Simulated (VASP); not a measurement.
Output of a VASP run:

File OSZICAR:
```
...
DAV:   4     0.358722131032E+02   -0.47408E+00   -0.47397E+00   936   0.186E+01
DAV:   5     0.358691544482E+02   -0.30587E-02   -0.30586E-02   800   0.115E+00    0.347E+01
DAV:   6    -0.146951616497E+02   -0.50564E+02   -0.20391E+02   544   0.176E+02    0.750E+00
DAV:   7    -0.123951486621E+02    0.23000E+01   -0.11088E+01   672   0.373E+01    0.622E+00
DAV:   8    -0.119306163313E+02    0.46453E+00   -0.95015E-01   656   0.103E+01    0.422E+00
DAV:   9    -0.128395693056E+02   -0.90895E+00   -0.92475E-01   680   0.945E+00    0.175E+00
DAV:  10    -0.128081466616E+02    0.31423E-01   -0.75413E-02   880   0.232E+00    0.119E+00
DAV:  11    -0.128310561548E+02   -0.22909E-01   -0.51585E-02   704   0.192E+00    0.549E-01
DAV:  12    -0.128457502180E+02   -0.14694E-01   -0.10194E-02   784   0.113E+00    0.360E-01
DAV:  13    -0.128347521474E+02    0.10998E-01   -0.33067E-03   664   0.638E-01    0.157E-01
DAV:  14    -0.128467352357E+02   -0.11983E-01   -0.75026E-03   768   0.824E-01    0.137E-01
DAV:  15    -0.128468754061E+02   -0.14017E-03   -0.73416E-04   712   0.256E-01    0.555E-02
DAV:  16    -0.128469683725E+02   -0.92966E-04   -0.24273E-05   784   0.488E-02    0.412E-02
DAV:  17    -0.128469878881E+02   -0.19516E-04   -0.35055E-05   672   0.525E-02    0.205E-02
DAV:  18    -0.128470131022E+02   -0.25214E-04   -0.11426E-05   672   0.367E-02    0.101E-02
DAV:  19    -0.128470140115E+02   -0.90921E-06   -0.21624E-06   656   0.116E-02
   1 F= -.12847014E+02 E0= -.12847014E+02  d E =-.128470E+02
       N       E                     dE             d eps       ncg     rms          rms(c)
DAV:   1    -0.128540664019E+02   -0.70533E-02   -0.34836E-01   640   0.539E+00    0.101E+00
DAV:   2    -0.128473449604E+02    0.67214E-02   -0.29288E-02   656   0.161E+00    0.360E-01
DAV:   3    -0.128463734366E+02    0.97152E-03   -0.13314E-02   784   0.580E-01    0.132E-01
DAV:   4    -0.128465602062E+02   -0.18677E-03   -0.89108E-04   744   0.247E-01    0.812E-02
DAV:   5    -0.128466391494E+02   -0.78943E-04   -0.10346E-03   768   0.223E-01    0.727E-02
DAV:   6    -0.128467839303E+02   -0.14478E-03   -0.10239E-04   640   0.863E-02    0.321E-02
DAV:   7    -0.128468281084E+02   -0.44178E-04   -0.28901E-05   576   0.478E-02    0.179E-02
DAV:   8    -0.128468309022E+02   -0.27938E-05   -0.13545E-05   784   0.352E-02    0.487E-03
DAV:   9    -0.128468328661E+02   -0.19639E-05   -0.16418E-06   456   0.145E-02    0.430E-03
DAV:  10    -0.128468327985E+02    0.67631E-07   -0.41475E-07   304   0.628E-03
   2 F= -.12846833E+02 E0= -.12846833E+02  d E =0.181213E-03
       N       E                     dE             d eps       ncg     rms          rms(c)
DAV:   1    -0.128496318611E+02   -0.27990E-02   -0.10254E-01   640   0.292E+00    0.550E-01
DAV:   2    -0.128476088301E+02    0.20230E-02   -0.82496E-03   656   0.862E-01    0.195E-01
DAV:   3    -0.128473494109E+02    0.25942E-03   -0.40285E-03   800   0.317E-01    0.743E-02
DAV:   4    -0.128474193015E+02   -0.69891E-04   -0.23728E-04   752   0.127E-01    0.449E-02
DAV:   5    -0.128474445238E+02   -0.25222E-04   -0.30534E-04   736   0.125E-01    0.393E-02
DAV:   6    -0.128475029205E+02   -0.58397E-04   -0.31236E-05   672   0.479E-02    0.183E-02
DAV:   7    -0.128475238232E+02   -0.20903E-04   -0.15186E-05   576   0.336E-02    0.765E-03
DAV:   8    -0.128475273781E+02   -0.35549E-05   -0.25804E-06   576   0.159E-02    0.311E-03
DAV:   9    -0.128475275639E+02   -0.18580E-06   -0.42582E-07   320   0.787E-03
   3 F= -.12847528E+02 E0= -.12847528E+02  d E =-.513552E-03
```

File OUTCAR:
```
------------------------ aborting loop because EDIFF is reached ----------------------------------------
  FORCE on cell =-STRESS in cart. coord.  units (eV):
  Direction    XX          YY          ZZ          XY          YZ          ZX
  --------------------------------------------------------------------------------------
  Total       -0.0489540     -0.0489540      0.0504353      0.0000000     -0.0000000      0.0000000
  in kB       -1.0680759     -1.0680759      1.1003941      0.0000000     -0.0000000      0.0000000
  external PRESSURE =      -0.3452526 kB  Pullay stress =       0.0000000 kB
  volume of cell :       73.43
      direct lattice vectors                 reciprocal lattice vectors
     1.833734147 -3.176120733 -0.000000000     0.272667661 -0.157424746  0.000000000
     1.833734147  3.176120733 -0.000000000     0.272667661  0.157424746  0.000000000
     0.000000000  0.000000000  6.304249872     0.000000000  0.000000000  0.158623154
 POSITION                                       TOTAL-FORCE (eV/Angst)
 -----------------------------------------------------------------------------------
      0.00000     -0.00000     -0.00000         0.000000      0.000000      0.000000
      1.83373      1.05871      1.45493         0.000000     -0.000000      0.003227
      1.83373     -1.05871      4.84932        -0.000000     -0.000000     -0.003227
 -----------------------------------------------------------------------------------
    total drift:                                0.000000     -0.000000      0.000000
  FREE ENERGIE OF THE ION-ELECTRON SYSTEM (eV)
  ---------------------------------------------------
  free  energy   TOTEN  =       -12.8475275639 eV

  energy  without entropy=      -12.8475275639  energy(sigma->0) =      -12.84752756

 reached required accuracy - stopping structural energy minimisation
```
(Selected blocks of OUTCAR.)

POSCAR:
```
ZrS2
1
    1.8318168914    -3.1727999482    -0.0000000000
    1.8318168914     3.1727999482     0.0000000000
   -0.0000000000     0.0000000000     6.2922704042
Zr S
1 2
Direct
  0.0000000000   0.0000000000   1.0000000000
  0.3333330000   0.6666670000   0.2305252144
  0.6666670000   0.3333330000   0.7694747856
```

**Question.** Write an INCAR and KPOINTS that could have produced this output.

**Answer.** One answer among several that fit: the input of the run itself, revTPSS meta-GGA, plane waves, VASP's PBE PAW potentials (set 64).

### INCAR
```
! general
SYSTEM   =  ZrS2
PREC     =  Accurate
ENCUT    =  520   ! plane-wave cut-off (eV)
LREAL    =  .FALSE.
LASPH    =  .TRUE.

! electronic loop
EDIFF    =  1E-6   ! SCF stop (eV)
NELM     =  100   ! most electronic steps
ALGO     =  Normal   ! blocked Davidson
LMAXMIX  =  4
LMIXTAU  =  .TRUE.

! smearing
ISMEAR   =  0
SIGMA    =  0.05   ! width (eV)

! functional
METAGGA  =  RTPSS

! ions
IBRION   =  2   ! conjugate gradients
NSW      =  60   ! most ionic steps
ISIF     =  3   ! ions, shape and volume
EDIFFG   =  -0.02

! output
LWAVE    =  .FALSE.
LCHARG   =  .FALSE.
```

### KPOINTS
```
Automatic mesh
0
Gamma
6 6 3
0 0 0
```

POTCAR, in this order: Zr_sv S (PBE.64 set). Program: vasp_std.

Without a dispersion term in the relaxation, distances and binding between the weakly bound layers, chains or molecules are unreliable, and so is what depends on them.

The compound is ZrS2 in the 1T layered structure. This run relaxes it. Symmetry was kept, so distortions that lower it aren't found. The start is the result of an earlier pass.
